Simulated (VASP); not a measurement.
```cif
data_O2Zr
_chemical_formula_sum 'Zr1 O2'
_space_group_name_H-M_alt 'P 1'
_space_group_IT_number 1
_cell_length_a 3.60057
_cell_length_b 3.60057
_cell_length_c 3.60057
_cell_angle_alpha 60.000
_cell_angle_beta 60.000
_cell_angle_gamma 60.000
loop_
_space_group_symop_operation_xyz
  'x, y, z'
loop_
_atom_site_label
_atom_site_type_symbol
_atom_site_fract_x
_atom_site_fract_y
_atom_site_fract_z
_atom_site_occupancy
Zr1 Zr 0.00000 0.00000 0.00000 1
O1 O 0.25000 0.25000 0.25000 1
O2 O 0.75000 0.75000 0.75000 1
```

These are r2SCAN meta-GGA, VASP's PBE PAW potentials (set 64) (plane waves; VASP 6.6.1) values and carry that method's errors. Run with 600 eV cut-off, 8×8×8 Γ-centred mesh, Gaussian smearing of 0.050 eV, potentials Zr_sv O.

Each relaxation starts from this cell; other phases were not tried.

**Question.** The cell is relaxed at 10 GPa. What happens?

**Answer.** The volume per atom goes from 11.00 to 10.60 Å³ (-3.7 %), and the conventional cubic cell (the one printed above is primitive) becomes a = 5.029 Å, b = 5.029 Å, c = 5.029 Å, α = 90.00°, β = 90.00°, γ = 90.00°, space group Fm-3m. The gap on the mesh goes from 3.87 to 3.98 eV.

**Question.** The cell is relaxed at 15 GPa. What happens?

**Answer.** The volume per atom goes from 11.00 to 10.43 Å³ (-5.2 %), and the conventional cubic cell becomes a = b = c = 5.002 Å, α = β = γ = 90.00°, space group Fm-3m. The gap on the mesh goes from 3.87 to 4.03 eV.

Failed runs are left out, and for metals the shear rows, which the mesh's noise covers.

The compound is ZrO2 in the fluorite structure, the high-temperature cubic form, which is unstable at 0 K; the monoclinic form is the stable one at ambient pressure, and orthorhombic forms replace it at the pressures asked here. The relaxations kept the cubic symmetry of the start.
